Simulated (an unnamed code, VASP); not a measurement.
# One calculation of MgCO2, two programs

File INCAR:

```
  PREC = Accurate
  ENCUT = 520
  EDIFF = 1E-6
  ISMEAR = 0
  SIGMA = 0.05
  LREAL = F
  LASPH = T
  NELM = 100
  ALGO = Normal
  ISIF = 2
  LWAVE = F
  LCHARG = F
  LDIPOL = T
  IDIPOL = 3
  DIPOL = 0.5 0.5 0.313
  GGA = PE
  IVDW = 12
  NBANDS = 17
```

The input KPOINTS:

```
regular mesh
0
Gamma
  9 9 1
```

File POSCAR:

```
MgCO2
1.0
    3.2945171172      0.0000000000      0.0000000000
   -1.6472585586      2.8531355167      0.0000000000
    0.0000000000      0.0000000000     19.1500000000
Mg O C
1 2 1
Direct
    0.3333333333      0.6666666667      0.2088772846
    0.6666666667      0.3333333333      0.2088772846
    0.6666666667      0.8333333333      0.3864229765
    0.6666666667      0.8333333333      0.4464751958
```

Input for the unnamed code:

```yaml
crystal:
  lattice:
    - [3.2945171172, 0.0, 0.0]
    - [-1.6472585586, 2.8531355167, 0.0]
    - [0.0, 0.0, 19.15]
  atoms:
    - { symbol: Mg, position: [0.3333333333, 0.6666666667, 0.2088772846] }
    - { symbol: O, position: [0.6666666667, 0.3333333333, 0.2088772846] }
    - { symbol: O, position: [0.6666666667, 0.8333333333, 0.3864229765] }
    - { symbol: C, position: [0.6666666667, 0.8333333333, 0.4464751958] }
basis:
  ecutwfc: 420
kpoints:
  mp_grid: { grid: [9, 9, 1] }
hamiltonian:
  xc: pbe
  pseudopotentials: { kind: paw, paw: { folder: soft_1 } }
  dispersion: d3bj
scf:
  occupations: { method: gaussian, width: 0.05 }
output:
  forces: true
  eigenvalues: true
efield:
  axis: 3
  dipole_correction: true
  ramp_width: 0.04
```

Alike in both runs: task single point; functional PBE; dispersion D3(BJ); k mesh 9 × 9 × 1; occupations gaussian, width 0.05 eV; no spin polarisation.

```csv
,VASP,unnamed code
version,VASP 6.6.1,unnamed code
potentials or method,"VASP PAW PBE potentials, release 64 (Mg, O, C)","scalar-relativistic, plane waves, PAW"
plane-wave cutoff (eV),520,420
valence electrons in the cell,18,26
```

The unnamed code gave:

```
gap on the k mesh at the Fermi level (eV) : 1.84
least direct gap on the mesh (eV)         : 1.92
rms of the force components (eV/Å)        : 0.622
```

Q: Which values does VASP return?

A: gap on the k mesh at the Fermi level (eV): 1.78; least direct gap on the mesh (eV): 1.87; rms of the force components (eV/Å): 0.291.

Atom by atom the forces differ by 0.331 eV/Å (rms over components). One of these differences is far larger than is usual between the two programs; its cause wasn't traced. With one functional, cell and mesh, what is left measures potentials, basis and numerics. The two sets of potentials don't hold the same shells in valence.

Caveats: the standard files for N, O and F lose accuracy on very short bonds.

Time and hardware:

- unnamed code: 8.9 s of wall time on 1 thread of an Intel Xeon Platinum 8259CL (Skylake/Cascade Lake), started by `dft run input.yaml --threads 1 --pin off --max-ram 3072MiB --backend cpu --events-out ev --progress --plain --runs-dir out`.

Each run was timed once on a host shared with other jobs, which can slow it. A time includes anything else that the run computed. The unnamed code was a development build. These times show the scale of the cost.
